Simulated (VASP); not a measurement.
All values below come from LDA (Ceperley-Alder, Perdew-Zunger), VASP's LDA PAW potentials (set 64) (plane waves; VASP 6.6.1).

A VASP calculation is set up with these files.

**INCAR**
```
ENCUT  =  500
LWAVE  =  .FALSE.
NSW  =  30
PREC  =  Accurate
NELM  =  100
ISIF  =  3   ! ions, shape and volume
ISMEAR  =  0   ! Gaussian
EDIFFG  =  -0.01   ! ionic stop
LCHARG  =  .FALSE.
ALGO  =  Normal   ! blocked Davidson
SIGMA  =  0.05   ! width (eV)
EDIFF  =  1E-6   ! SCF stop (eV)
LATTICE_CONSTRAINTS  =  .FALSE. .FALSE. .TRUE.
LREAL  =  .FALSE.
LASPH  =  .TRUE.   ! aspherical one-centre terms
IBRION  =  2   ! conjugate gradients
LMAXMIX  =  4
SYSTEM  =  InP
```

**KPOINTS**
```
Automatic mesh
0
G
  4 6 6
0 0 0
```

POSCAR:
```
InP
1
    5.9873224937     0.0000000000     0.0000000000
    0.0000000000     4.2492737898     0.0000000000
    0.0000000000     0.0000000000     4.0264963290
In P
2 2
Direct
  0.0000000000   0.0000000000   0.0000000000
  0.5000000000   0.5000000000   0.5000000000
  0.2500000000   0.0000000000   0.5000000000
  0.7500000000   0.5000000000   0.0000000000
```

POTCAR, in this order: In_d P (LDA.64 set). Program: vasp_std.

Output

**OSZICAR**
```
       N       E                     dE             d eps       ncg     rms          rms(c)
DAV:   1     0.293744831384E+03    0.29374E+03   -0.16490E+04  2118   0.179E+03
DAV:   2     0.102410915205E+02   -0.28350E+03   -0.27835E+03  2166   0.417E+02
DAV:   3    -0.188885917488E+02   -0.29130E+02   -0.28472E+02  2640   0.150E+02
DAV:   4    -0.200476728723E+02   -0.11591E+01   -0.11570E+01  2586   0.320E+01
DAV:   5    -0.201121666285E+02   -0.64494E-01   -0.64486E-01  3272   0.660E+00    0.811E+00
DAV:   6    -0.193291861743E+02    0.78298E+00   -0.17575E+00  2904   0.182E+01    0.466E+00
DAV:   7    -0.192595508202E+02    0.69635E-01   -0.58599E-01  3294   0.472E+00    0.158E+00
DAV:   8    -0.192477698617E+02    0.11781E-01   -0.72508E-02  3208   0.314E+00    0.658E-01
DAV:   9    -0.192469319037E+02    0.83796E-03   -0.13307E-02  2892   0.175E+00    0.212E-01
DAV:  10    -0.192465268761E+02    0.40503E-03   -0.16231E-03  3272   0.578E-01    0.106E-01
DAV:  11    -0.192465406408E+02   -0.13765E-04   -0.36257E-04  3264   0.157E-01    0.936E-02
DAV:  12    -0.192465379560E+02    0.26848E-05   -0.57609E-05  2740   0.487E-02    0.193E-02
DAV:  13    -0.192465365125E+02    0.14435E-05   -0.71200E-06  2340   0.247E-02    0.595E-03
DAV:  14    -0.192465364959E+02    0.16612E-07   -0.15856E-06  1598   0.747E-03
   1 F= -.19246536E+02 E0= -.19246536E+02  d E =-.192465E+02
       N       E                     dE             d eps       ncg     rms          rms(c)
DAV:   1    -0.193480644504E+02   -0.10153E+00   -0.76212E+00  3218   0.309E+01    0.212E+00
DAV:   2    -0.192840437456E+02    0.64021E-01   -0.32299E-01  2892   0.865E+00    0.824E-01
DAV:   3    -0.192640085451E+02    0.20035E-01   -0.50999E-02  2862   0.351E+00    0.326E-01
DAV:   4    -0.192629285489E+02    0.10800E-02   -0.74864E-03  2804   0.788E-01    0.218E-01
DAV:   5    -0.192626698419E+02    0.25871E-03   -0.57240E-04  3376   0.346E-01    0.838E-02
DAV:   6    -0.192626656496E+02    0.41923E-05   -0.12051E-04  3090   0.105E-01    0.318E-02
DAV:   7    -0.192626652097E+02    0.43995E-06   -0.79128E-06  2508   0.337E-02
   2 F= -.19262665E+02 E0= -.19262651E+02  d E =-.161287E-01
       N       E                     dE             d eps       ncg     rms          rms(c)
DAV:   1    -0.192675622074E+02   -0.48966E-02   -0.32002E-01  3256   0.588E+00    0.461E-01
DAV:   2    -0.192647046892E+02    0.28575E-02   -0.14064E-02  2856   0.189E+00    0.168E-01
DAV:   3    -0.192638773719E+02    0.82732E-03   -0.21999E-03  2868   0.716E-01    0.757E-02
DAV:   4    -0.192638267201E+02    0.50652E-04   -0.35271E-04  2812   0.174E-01    0.461E-02
DAV:   5    -0.192638161588E+02    0.10561E-04   -0.27370E-05  3188   0.826E-02    0.131E-02
DAV:   6    -0.192638166128E+02   -0.45407E-06   -0.64240E-06  2214   0.232E-02
   3 F= -.19263817E+02 E0= -.19263809E+02  d E =-.172801E-01
       N       E                     dE             d eps       ncg     rms          rms(c)
DAV:   1    -0.192701575220E+02   -0.63414E-02   -0.32012E-01  3234   0.614E+00    0.466E-01
DAV:   2    -0.192663455330E+02    0.38120E-02   -0.13002E-02  2710   0.194E+00    0.182E-01
DAV:   3    -0.192654839855E+02    0.86155E-03   -0.28843E-03  2990   0.838E-01    0.106E-01
DAV:   4    -0.192654590241E+02    0.24961E-04   -0.32008E-04  2444   0.190E-01    0.523E-02
DAV:   5    -0.192654368698E+02    0.22154E-04   -0.36980E-05  3684   0.934E-02    0.278E-02
DAV:   6    -0.192654365686E+02    0.30117E-06   -0.94895E-06  2868   0.285E-02
   4 F= -.19265437E+02 E0= -.19265425E+02  d E =-.161996E-02
       N       E                     dE             d eps       ncg     rms          rms(c)
DAV:   1    -0.192693726799E+02   -0.39358E-02   -0.23005E-01  3234   0.523E+00    0.396E-01
DAV:   2    -0.192666175139E+02    0.27552E-02   -0.93570E-03  2718   0.165E+00    0.155E-01
DAV:   3    -0.192659926188E+02    0.62490E-03   -0.20920E-03  2982   0.716E-01    0.893E-02
DAV:   4    -0.192659744838E+02    0.18135E-04   -0.23378E-04  2476   0.163E-01    0.438E-02
DAV:   5    -0.192659587578E+02    0.15726E-04   -0.26919E-05  3694   0.799E-02    0.237E-02
DAV:   6    -0.192659585397E+02    0.21808E-06   -0.65523E-06  2498   0.242E-02
   5 F= -.19265959E+02 E0= -.19265942E+02  d E =-.214193E-02
```

OUTCAR:
```
------------------------ aborting loop because EDIFF is reached ----------------------------------------
  FORCE on cell =-STRESS in cart. coord.  units (eV):
  Direction    XX          YY          ZZ          XY          YZ          ZX
  --------------------------------------------------------------------------------------
  Total       -2.1539680     -2.8462319     -0.0287603      0.0000000      0.0000000      0.0000000
  in kB      -33.5068023    -44.2755544     -0.4473905      0.0000000      0.0000000      0.0000000
  external PRESSURE =     -26.0765824 kB  Pullay stress =       0.0000000 kB
  volume of cell :      103.00
      direct lattice vectors                 reciprocal lattice vectors
     5.987322494  0.000000000  0.000000000     0.167019565  0.000000000  0.000000000
     0.000000000  4.249273790  0.000000000     0.000000000  0.235334330  0.000000000
     0.000000000  0.000000000  4.048270155     0.000000000  0.000000000  0.247019088
  FREE ENERGIE OF THE ION-ELECTRON SYSTEM (eV)
  ---------------------------------------------------
  free  energy   TOTEN  =       -19.2659585397 eV

  energy  without entropy=      -19.2659250406  energy(sigma->0) =      -19.26594179

 reached required accuracy - stopping structural energy minimisation
```
(Selected blocks of OUTCAR.)

**CONTCAR**
```
InP
   1.00000000000000
     5.9873224936999998    0.0000000000000000    0.0000000000000000
     0.0000000000000000    4.2492737898000001    0.0000000000000000
     0.0000000000000000    0.0000000000000000    4.0482701548378399
  In              P
     2     2
Direct
     0.9963681330746782    0.0000000000000000    0.0000000000000000
     0.4963681330746783    0.5000000000000000    0.5000000000000000
     0.2536318669253217    0.0000000000000000    0.5000000000000000
     0.7536318669253218    0.5000000000000000    0.0000000000000000
```

### OUTCAR
```
 val. band max:        4.9551682534   @ k =   0.0000   0.0000   0.0000

 cond. band min:       5.1119902369   @ k =   0.0000   0.0000   0.0000


 Fermi energy:         5.0335798327

 k-point     1 :       0.0000    0.0000    0.0000
  band No.  band energies     occupation
      1      -9.5528      2.00000
      2      -9.3887      2.00000
      3      -9.3808      2.00000
      4      -9.3775      2.00000
      5      -9.2924      2.00000
      6      -9.2840      2.00000
      7      -9.2758      2.00000
      8      -9.2396      2.00000
      9      -9.2392      2.00000
     10      -9.2090      2.00000
     11      -6.6253      2.00000
     12      -4.3532      2.00000
     13      -1.0847      2.00000
     14       2.3197      2.00000
     15       2.8170      2.00000
     16       4.6489      2.00000
     17       4.6708      2.00000
     18       4.9552      1.97343
     19       5.1120      0.02657
     20       6.2778      0.00000
     21       7.2087      0.00000
     22       8.4611      0.00000

 k-point     2 :       0.2500    0.0000    0.0000
  band No.  band energies     occupation
      1      -9.5322      2.00000
      2      -9.4173      2.00000
      3      -9.3683      2.00000
      4      -9.3631      2.00000
      5      -9.3058      2.00000
      6      -9.2913      2.00000
      7      -9.2766      2.00000
      8      -9.2447      2.00000
      9      -9.2347      2.00000
     10      -9.2134      2.00000
     11      -6.4005      2.00000
     12      -4.8973      2.00000
     13      -0.2964      2.00000
     14       2.5558      2.00000
     15       3.0416      2.00000
     16       3.0523      2.00000
     17       4.1147      2.00000
     18       4.4884      2.00000
     19       6.4814      0.00000
     20       6.6443      0.00000
     21       7.4749      0.00000
     22       8.1783      0.00000

 k-point     3 :       0.5000    0.0000    0.0000
  band No.  band energies     occupation
      1      -9.4785      2.00000
...
```

Unless said otherwise, spin-orbit coupling is left out, though it shifts the bands of the heavy elements here.

The compound is InP in the zinc blende structure. This cell is a film held at an in-plane strain of +3 % and +3 %. Symmetry was kept, so distortions that lower it aren't found.
